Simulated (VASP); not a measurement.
Computed with PBE GGA, VASP's PBE PAW potentials (set 64) (plane waves; VASP).

VASP ran on this input.

### POSCAR
```
Co2Si
4.8056660
  1.0000000000   0.0000000000   0.0000000000
  0.0000000000   0.7629829039   0.0000000000
  0.0000000000   0.0000000000   1.4347116508
Co Si
8 4
Cartesian
  0.8274900000   0.5722371779   0.8085747922
  0.1725100000   0.1907457260   0.6261368586
  0.6725100000   0.1907457260   0.0912189668
  0.3274900000   0.5722371779   1.3434926840
  0.5358200000   0.1907457260   1.0350009849
  0.4641800000   0.5722371779   0.3997106659
  0.9641800000   0.5722371779   0.3176451595
  0.0358200000   0.1907457260   1.1170664913
  0.2008900000   0.1907457260   0.1487509040
  0.7991100000   0.5722371779   1.2859607468
  0.2991100000   0.5722371779   0.8661067293
  0.7008900000   0.1907457260   0.5686049214
```

File KPOINTS:
```
Automatic mesh
0
Gamma
3 4 3
0 0 0
```

INCAR:
```
SYSTEM = Co2Si
PREC = Accurate; ENCUT = 300; LREAL = .FALSE.
LASPH = .TRUE.
EDIFF = 1E-6; NELM = 100; ALGO = Normal
LMAXMIX = 4
ISMEAR = 1; SIGMA = 0.1
GGA = PE
ISPIN = 2
ISIF = 2
LWAVE = .FALSE.; LCHARG = .FALSE.; LORBIT = 11
```

POTCAR, in this order: Co Si (PBE.64 set). Program: vasp_std. The INCAR's line for the spin-polarised start is left out here.

Output

**OSZICAR**
```
       N       E                     dE             d eps       ncg     rms          rms(c)
DAV:   1     0.527912027116E+03    0.52791E+03   -0.25036E+04  3072   0.113E+03
DAV:   2    -0.409369766015E+02   -0.56885E+03   -0.52952E+03  3072   0.301E+02
DAV:   3    -0.886047731765E+02   -0.47668E+02   -0.44045E+02  3352   0.107E+02
DAV:   4    -0.901365237047E+02   -0.15318E+01   -0.15202E+01  3624   0.192E+01
DAV:   5    -0.901884749435E+02   -0.51951E-01   -0.51932E-01  3864   0.313E+00    0.435E+01
DAV:   6    -0.930467284706E+02   -0.28583E+01   -0.13385E+02  3680   0.112E+02    0.329E+01
DAV:   7    -0.892634294026E+02    0.37833E+01   -0.60257E+01  3496   0.126E+02    0.351E+01
DAV:   8    -0.842149285723E+02    0.50485E+01   -0.26678E+01  3576   0.901E+01    0.168E+01
DAV:   9    -0.832900032051E+02    0.92493E+00   -0.51961E+00  3936   0.337E+01    0.579E+00
DAV:  10    -0.831940496580E+02    0.95954E-01   -0.10766E+00  3560   0.105E+01    0.238E+00
DAV:  11    -0.832037975322E+02   -0.97479E-02   -0.21313E-01  3696   0.409E+00    0.106E+00
DAV:  12    -0.832049773298E+02   -0.11798E-02   -0.20380E-02  3560   0.127E+00    0.504E-01
DAV:  13    -0.832072759267E+02   -0.22986E-02   -0.41526E-03  4144   0.464E-01    0.575E-01
DAV:  14    -0.832095589185E+02   -0.22830E-02   -0.20223E-03  4144   0.337E-01    0.548E-01
DAV:  15    -0.832106710347E+02   -0.11121E-02   -0.52709E-04  4160   0.149E-01    0.570E-01
DAV:  16    -0.832080193654E+02    0.26517E-02   -0.15343E-03  3704   0.379E-01    0.549E-01
DAV:  17    -0.832056743619E+02    0.23450E-02   -0.17704E-03  4264   0.343E-01    0.496E-01
DAV:  18    -0.831820274680E+02    0.23647E-01   -0.72931E-02  3816   0.250E+00    0.128E+00
DAV:  19    -0.832030661829E+02   -0.21039E-01   -0.56765E-02  3664   0.261E+00    0.384E-01
DAV:  20    -0.832063441609E+02   -0.32780E-02   -0.66820E-03  4152   0.498E-01    0.434E-01
DAV:  21    -0.832114172594E+02   -0.50731E-02   -0.56653E-03  3992   0.697E-01    0.510E-01
DAV:  22    -0.832170977502E+02   -0.56805E-02   -0.96157E-03  4296   0.819E-01    0.443E-01
DAV:  23    -0.832145072213E+02    0.25905E-02   -0.36214E-03  3704   0.616E-01    0.525E-01
DAV:  24    -0.832146241653E+02   -0.11694E-03   -0.10655E-04  3320   0.625E-02    0.518E-01
DAV:  25    -0.832144426999E+02    0.18147E-03   -0.92557E-06  3256   0.288E-02    0.521E-01
DAV:  26    -0.832145171930E+02   -0.74493E-04   -0.15843E-04  4792   0.127E-01    0.512E-01
DAV:  27    -0.832172336987E+02   -0.27165E-02   -0.16526E-03  3984   0.391E-01    0.452E-01
DAV:  28    -0.832193057602E+02   -0.20721E-02   -0.17007E-03  4168   0.327E-01    0.390E-01
DAV:  29    -0.832197633640E+02   -0.45760E-03   -0.31329E-04  3912   0.104E-01    0.378E-01
DAV:  30    -0.832206958105E+02   -0.93245E-03   -0.33571E-04  4128   0.174E-01    0.322E-01
DAV:  31    -0.832210091664E+02   -0.31336E-03   -0.15166E-04  4000   0.792E-02    0.305E-01
DAV:  32    -0.832221924069E+02   -0.11832E-02   -0.38969E-03  3976   0.581E-01    0.107E-01
DAV:  33    -0.832223320491E+02   -0.13964E-03   -0.54122E-04  3408   0.191E-01    0.106E-01
DAV:  34    -0.832223901942E+02   -0.58145E-04   -0.50554E-05  3864   0.647E-02    0.701E-02
DAV:  35    -0.832224275028E+02   -0.37309E-04   -0.50733E-05  4456   0.641E-02    0.289E-02
DAV:  36    -0.832223723466E+02    0.55156E-04   -0.10750E-04  3888   0.935E-02    0.672E-02
DAV:  37    -0.832224172730E+02   -0.44926E-04   -0.35642E-05  3552   0.638E-02    0.356E-02
DAV:  38    -0.832223958709E+02    0.21402E-04   -0.21348E-04  4056   0.138E-01    0.507E-02
DAV:  39    -0.832224301720E+02   -0.34301E-04   -0.42238E-05  3712   0.701E-02    0.173E-02
DAV:  40    -0.832224335945E+02   -0.34225E-05   -0.45425E-06  2232   0.177E-02    0.786E-03
DAV:  41    -0.832224344024E+02   -0.80782E-06   -0.33914E-06  2136   0.137E-02
   1 F= -.83222434E+02 E0= -.83224184E+02  d E =0.524922E-02  mag=     1.0834
```

### OUTCAR
```
------------------------ aborting loop because EDIFF is reached ----------------------------------------
  FORCE on cell =-STRESS in cart. coord.  units (eV):
  Direction    XX          YY          ZZ          XY          YZ          ZX
  --------------------------------------------------------------------------------------
  Total        7.7861238      8.6271073      9.9250504      0.0000000      0.0000000      0.0000000
  in kB      102.6813818    113.7720545    130.8889913      0.0000000      0.0000000      0.0000000
  external PRESSURE =     115.7808092 kB  Pullay stress =       0.0000000 kB
  volume of cell :      121.49
      direct lattice vectors                 reciprocal lattice vectors
     4.805666000  0.000000000  0.000000000     0.208087703  0.000000000  0.000000000
     0.000000000  3.666641000  0.000000000     0.000000000  0.272729182  0.000000000
     0.000000000  0.000000000  6.894745000     0.000000000  0.000000000  0.145037996
 POSITION                                       TOTAL-FORCE (eV/Angst)
 -----------------------------------------------------------------------------------
      3.97664      2.74998      3.88574        -0.212624     -0.000000      0.294721
      0.82903      0.91666      3.00900         0.212624      0.000000     -0.294721
      3.23186      0.91666      0.43837         0.212624     -0.000000      0.294721
      1.57381      2.74998      6.45638        -0.212624      0.000000     -0.294721
      2.57497      0.91666      4.97387         0.038046     -0.000000     -0.255305
      2.23069      2.74998      1.92088        -0.038046      0.000000      0.255305
      4.63353      2.74998      1.52650        -0.038046     -0.000000     -0.255305
      0.17214      0.91666      5.36825         0.038046      0.000000      0.255305
      0.96541      0.91666      0.71485        -0.142644      0.000000      0.105849
      3.84026      2.74998      6.17990         0.142644      0.000000     -0.105849
      1.43742      2.74998      4.16222         0.142644     -0.000000      0.105849
      3.36824      0.91666      2.73253        -0.142644     -0.000000     -0.105849
 -----------------------------------------------------------------------------------
    total drift:                               -0.000000      0.000000     -0.000000
  FREE ENERGIE OF THE ION-ELECTRON SYSTEM (eV)
  ---------------------------------------------------
  free  energy   TOTEN  =       -83.2224344024 eV

  energy  without entropy=      -83.2276836220  energy(sigma->0) =      -83.22418414

 total charge

# of ion       s       p       d       tot
------------------------------------------
    1        0.481   0.642   7.533   8.656
    2        0.481   0.642   7.533   8.656
    3        0.481   0.642   7.533   8.656
    4        0.481   0.642   7.533   8.656
    5        0.460   0.609   7.473   8.542
    6        0.460   0.609   7.473   8.542
    7        0.460   0.609   7.473   8.542
    8        0.460   0.609   7.473   8.542
    9        0.735   0.941   0.000   1.676
   10        0.735   0.941   0.000   1.676
   11        0.735   0.941   0.000   1.676
   12        0.735   0.941   0.000   1.676
--------------------------------------------------
tot          6.705   8.770  60.025  75.500

 magnetization (x)

# of ion       s       p       d       tot
------------------------------------------
    1       -0.002  -0.007   0.134   0.124
    2       -0.002  -0.007   0.134   0.124
    3       -0.002  -0.007   0.134   0.124
    4       -0.002  -0.007   0.134   0.124
    5       -0.001  -0.005   0.179   0.174
    6       -0.001  -0.005   0.179   0.174
    7       -0.001  -0.005   0.179   0.174
    8       -0.001  -0.005   0.179   0.174
    9       -0.002  -0.008   0.000  -0.010
   10       -0.002  -0.008   0.000  -0.010
   11       -0.002  -0.008   0.000  -0.010
   12       -0.002  -0.008   0.000  -0.010
--------------------------------------------------
tot         -0.020  -0.078   1.252   1.153
```
(Selected blocks of OUTCAR.)

**OUTCAR**
```
 val. band max:       12.3653569767   @ k =   0.0000   0.5000   0.0000

 cond. band min:      12.4118576269   @ k =   0.0000   0.5000   0.0000


 Fermi energy:        12.3808299005

 spin component 1

 k-point     1 :       0.0000    0.0000    0.0000
  band No.  band energies     occupation
      1      -0.3416      1.00000
      2       2.1877      1.00000
      3       2.6020      1.00000
      4       4.5227      1.00000
      5       5.9962      1.00000
      6       6.1785      1.00000
      7       7.2051      1.00000
      8       7.2852      1.00000
      9       7.5837      1.00000
     10       7.9686      1.00000
     11       8.0603      1.00000
     12       8.2603      1.00000
     13       8.4509      1.00000
     14       8.5490      1.00000
     15       8.6267      1.00000
     16       8.7327      1.00000
     17       8.9748      1.00000
     18       9.1510      1.00000
     19       9.2457      1.00000
     20       9.4844      1.00000
     21       9.5744      1.00000
     22       9.5949      1.00000
     23       9.8928      1.00000
     24      10.0689      1.00000
     25      10.4984      1.00000
     26      10.5078      1.00000
     27      10.6066      1.00000
     28      10.6938      1.00000
     29      10.8341      1.00000
     30      10.8944      1.00000
     31      11.0034      1.00000
     32      11.1886      1.00000
     33      11.2027      1.00000
     34      11.2565      1.00000
     35      11.3114      1.00000
     36      11.4487      1.00000
     37      11.4673      1.00000
     38      11.5474      1.00000
     39      11.5938      1.00000
     40      11.9346      1.00000
     41      11.9541      1.00000
     42      12.0352      1.00001
     43      12.1300      1.00111
     44      12.2043      1.01579
     45      12.2841      1.02137
     46      12.3450      0.78279
     47      12.8445     -0.00000
     48      13.3075     -0.00000
     49      14.1157     -0.00000
...
```

At this cut-off the stress carries a Pulay error, which pulls relaxed volumes low. The run has a ferromagnetic start. The result is a metal: the printed band edges are only the levels on either side of the Fermi energy on this mesh.

The structure comes from a computed database's Co2Si entry, with the cell rescaled: it is compressed here (about 11.6 GPa), so the moments are not those at zero pressure; how it stands against other phases isn't given here. The cell was not relaxed at this level. The k-mesh is coarse (spacing up to 0.44 per Å, 2π included), so the numbers may not be converged in it.
